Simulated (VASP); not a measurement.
These are PBEsol GGA, VASP's PBE PAW potentials (set 64) (plane waves; VASP 6.6.1) values and carry that method's errors.

The input files of a VASP run:

POSCAR:
```
SrCl2
1.0
  0.0000000000   3.1515037478   3.1515037478
  3.1515037478   0.0000000000   3.1515037478
  3.1515037478   3.1515037478   0.0000000000
Sr Cl
1 2
Cart
  6.3030074956   3.1515037478   3.1515037478
  1.5757518739   1.5757518739   1.5757518739
  4.7272556217   4.7272556217   4.7272556217
```

### INCAR
```
ISIF = 3   # ions, shape and volume
IBRION = 2   # conjugate gradients
ISMEAR = 0
SYSTEM = SrCl2
NSW = 40   # most ionic steps
PREC = Accurate
SIGMA = 0.05   # width (eV)
EDIFF = 1E-6
LWAVE = .FALSE.
LREAL = .FALSE.
EDIFFG = -0.02
ALGO = Normal   # blocked Davidson
GGA = PS   # PBEsol
NELM = 100   # most electronic steps
LASPH = .TRUE.   # aspherical one-centre terms
LCHARG = .FALSE.
ENCUT = 500   # plane-wave cut-off (eV)
LMAXMIX = 4
PSTRESS = 200   # kbar
```

**KPOINTS**
```
Automatic
0
Gamma
 6 6 6
0 0 0
```

POTCAR, in this order: Sr_sv Cl (PBE.64 set). Program: vasp_std.

The resulting files:

File OSZICAR:
```
       N       E                     dE             d eps       ncg     rms          rms(c)
DAV:   1     0.147228323670E+03    0.14723E+03   -0.12215E+04   512   0.136E+03
DAV:   2    -0.558621203484E+01   -0.15281E+03   -0.15030E+03   680   0.255E+02
DAV:   3    -0.123700172946E+02   -0.67838E+01   -0.67766E+01   672   0.589E+01
DAV:   4    -0.126120400616E+02   -0.24202E+00   -0.24200E+00   904   0.921E+00
DAV:   5    -0.126144321544E+02   -0.23921E-02   -0.23921E-02   712   0.809E-01    0.287E+01
DAV:   6    -0.123884867962E+02    0.22595E+00   -0.40796E-01   640   0.384E+00    0.174E+01
DAV:   7    -0.123667467772E+02    0.21740E-01   -0.32984E-01   608   0.384E+00    0.112E+00
DAV:   8    -0.123624279639E+02    0.43188E-02   -0.49143E-02   656   0.136E+00    0.328E-01
DAV:   9    -0.123635605686E+02   -0.11326E-02   -0.16927E-03   632   0.326E-01    0.156E-01
DAV:  10    -0.123641145157E+02   -0.55395E-03   -0.46141E-04   624   0.132E-01    0.508E-02
DAV:  11    -0.123641846980E+02   -0.70182E-04   -0.73006E-05   632   0.512E-02    0.200E-02
DAV:  12    -0.123641916350E+02   -0.69371E-05   -0.80674E-06   656   0.179E-02    0.448E-03
DAV:  13    -0.123641922031E+02   -0.56808E-06   -0.77313E-07   600   0.646E-03
   1 F= -.45496617E+01 E0= -.45496617E+01  d E =-.454966E+01
```

OUTCAR:
```
------------------------ aborting loop because EDIFF is reached ----------------------------------------
  FORCE on cell =-STRESS in cart. coord.  units (eV):
  Direction    XX          YY          ZZ          XY          YZ          ZX
  --------------------------------------------------------------------------------------
  Total        7.7874937      7.7874937      7.7874937     -0.0000000      0.0000000      0.0000000
  in kB      199.3080360    199.3080360    199.3080360     -0.0000000      0.0000000      0.0000000
  external PRESSURE =      -0.6919640 kB  Pullay stress =     200.0000000 kB
  volume of cell :       62.60
      direct lattice vectors                 reciprocal lattice vectors
     0.000000000  3.151503748  3.151503748    -0.158654420  0.158654420  0.158654420
     3.151503748  0.000000000  3.151503748     0.158654420 -0.158654420  0.158654420
     3.151503748  3.151503748  0.000000000     0.158654420  0.158654420 -0.158654420
 POSITION                                       TOTAL-FORCE (eV/Angst)
 -----------------------------------------------------------------------------------
      0.00000      0.00000      0.00000        -0.000000     -0.000000     -0.000000
      1.57575      1.57575      1.57575        -0.000000      0.000000     -0.000000
      4.72726      4.72726      4.72726         0.000000      0.000000      0.000000
 -----------------------------------------------------------------------------------
    total drift:                                0.000000      0.000000      0.000000
  FREE ENERGIE OF THE ION-ELECTRON SYSTEM (eV)
  ---------------------------------------------------
  free  energy   TOTEN  =       -12.3641922031 eV

  energy  without entropy=      -12.3641922031  energy(sigma->0) =      -12.36419220
  enthalpy is  TOTEN    =        -4.5496616642 eV   P V=        7.8145305389

 reached required accuracy - stopping structural energy minimisation
```
(Selected blocks of OUTCAR.)

The compound is SrCl2 in the fluorite structure. It was relaxed first under an external pressure of 20 GPa.
